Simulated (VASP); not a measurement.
Computed with AM05 GGA, VASP's PBE PAW potentials (set 64) (plane waves; VASP).

The input files of a VASP run:

POSCAR:
```
Rb
1
   -2.8398427699     2.8398427699     2.8398427699
    2.8398427699    -2.8398427699     2.8398427699
    2.8398427699     2.8398427699    -2.8398427699
Rb
1
Direct
  0.0000000000   0.0000000000   0.0000000000
```

### KPOINTS
```
k-points along high-symmetry lines
15
Line-mode
Reciprocal
  0.000000   0.000000   0.000000 ! GAMMA
  0.500000  -0.500000   0.500000 ! H

  0.500000  -0.500000   0.500000 ! H
  0.000000  -0.000000   0.500000 ! N

  0.000000  -0.000000   0.500000 ! N
  0.000000   0.000000   0.000000 ! GAMMA

  0.000000   0.000000   0.000000 ! GAMMA
  0.250000   0.250000   0.250000 ! P

  0.250000   0.250000   0.250000 ! P
  0.500000  -0.500000   0.500000 ! H

  0.250000   0.250000   0.250000 ! P
  0.000000  -0.000000   0.500000 ! N
```

**INCAR**
```
SYSTEM = Rb
PREC = Accurate; ENCUT = 520; LREAL = .FALSE.
LASPH = .TRUE.; ICHARG = 11
EDIFF = 1E-7; NELM = 100; ALGO = Normal
LMAXMIX = 4
ISMEAR = 0; SIGMA = 0.05
GGA = AM
LWAVE = .FALSE.; LCHARG = .FALSE.; LORBIT = 11
```

POTCAR, in this order: Rb_sv (PBE.64 set). Program: vasp_std. Read from the step before: CHGCAR.

What VASP printed:

**OUTCAR**
```
 ion  position               nearest neighbor table
   1  0.000  0.000  0.000-
  LATTYP: Found a body centered cubic cell.
 ALAT       =     5.6796855398
 Subroutine PRICEL returns:
 Original cell was already a primitive cell.
 Subroutine GETGRP returns: Found 48 space group operations
The static configuration has the point symmetry O_h .
The dynamic configuration has the point symmetry O_h .
 Subroutine INISYM returns: Found 48 space group operations
   k-points           NKPTS =     90   k-points in BZ     NKDIM =     90   number of bands    NBANDS=      8
   number of dos      NEDOS =    301   number of ions     NIONS =      1
   total plane-waves  NPLWV =  64000
   dimension x,y,z NGX =    40 NGY =   40 NGZ =   40
   dimension x,y,z NGXF=    80 NGYF=   80 NGZF=   80
   ions per type =               1
   PREC   = accura    normal or accurate (medium, high low for compatibility)
   ISTART =      0    job   : 0-new  1-cont  2-samecut
   ICHARG =     11    charge: 1-file 2-atom 10-const
   ISPIN  =      1    spin polarized calculation?
   LNONCOLLINEAR =      F non collinear calculations
   LSORBIT =      F    spin-orbit coupling
   INIWAV =      1    electr: 0-lowe 1-rand  2-diag
   ENCUT  =  520.0 eV  38.22 Ry    6.18 a.u.   9.15  9.15  9.15*2*pi/ulx,y,z
   NELM   =    100;   NELMIN=  2; NELMDL= -5     # of ELM steps
...
```

**OSZICAR**
```
       N       E                     dE             d eps       ncg     rms          rms(c)
DAV:   1     0.486868532023E+02    0.48687E+02   -0.34349E+03  1440   0.824E+02
DAV:   2     0.162272774763E+01   -0.47064E+02   -0.46011E+02  1664   0.138E+02
DAV:   3    -0.948398221258E+00   -0.25711E+01   -0.25689E+01  1880   0.391E+01
DAV:   4    -0.103302629267E+01   -0.84628E-01   -0.84474E-01  2344   0.551E+00
DAV:   5    -0.103374999199E+01   -0.72370E-03   -0.72365E-03  2040   0.398E-01
DAV:   6    -0.103375454287E+01   -0.45509E-05   -0.45509E-05  2376   0.255E-02
DAV:   7    -0.103375456695E+01   -0.24075E-07   -0.24072E-07  2200   0.156E-03
   1 F= -.10337546E+01 E0= -.10332408E+01  d E =-.102754E-02
```

### OUTCAR
```
 val. band max:        0.3988168608   @ k =   0.1071  -0.1071   0.5000

 cond. band min:       0.4567910433   @ k =   0.0893   0.0893   0.4107



 k-point     1 :       0.0000    0.0000    0.0000
  band No.  band energies     occupation
      1     -28.8949      2.00000
      2     -12.9500      2.00000
      3     -12.9500      2.00000
      4     -12.9500      2.00000
      5      -1.9531      2.00000
      6       3.7176      0.00000
      7       3.7176      0.00000
      8       3.7176      0.00000

 k-point     2 :       0.0357   -0.0357    0.0357
  band No.  band energies     occupation
      1     -28.8948      2.00000
      2     -12.9516      2.00000
      3     -12.9508      2.00000
      4     -12.9508      2.00000
      5      -1.9231      2.00000
      6       3.6798      0.00000
      7       3.6798      0.00000
      8       3.7364      0.00000

 k-point     3 :       0.0714   -0.0714    0.0714
  band No.  band energies     occupation
      1     -28.8945      2.00000
      2     -12.9562      2.00000
      3     -12.9531      2.00000
      4     -12.9531      2.00000
      5      -1.8338      2.00000
      6       3.5809      0.00000
      7       3.5809      0.00000
      8       3.7927      0.00000

 k-point     4 :       0.1071   -0.1071    0.1071
  band No.  band energies     occupation
      1     -28.8940      2.00000
      2     -12.9631      2.00000
      3     -12.9569      2.00000
      4     -12.9569      2.00000
      5      -1.6869      2.00000
      6       3.4514      0.00000
      7       3.4514      0.00000
      8       3.7828      0.00000

 k-point     5 :       0.1429   -0.1429    0.1429
  band No.  band energies     occupation
      1     -28.8934      2.00000
      2     -12.9717      2.00000
      3     -12.9619      2.00000
      4     -12.9619      2.00000
      5      -1.4854      2.00000
      6       3.3195      0.00000
      7       3.3195      0.00000
      8       3.3833      0.00000
...
```

The density is held fixed in this step, so its total energy and stress have no physical meaning.

The band maximum and minimum printed above are only the sampled levels on either side of the Fermi level, not the edges of a gap: Rb is a metal, and its band 5 crosses the Fermi level.

The solid is Rb in the bcc structure. It was relaxed first.
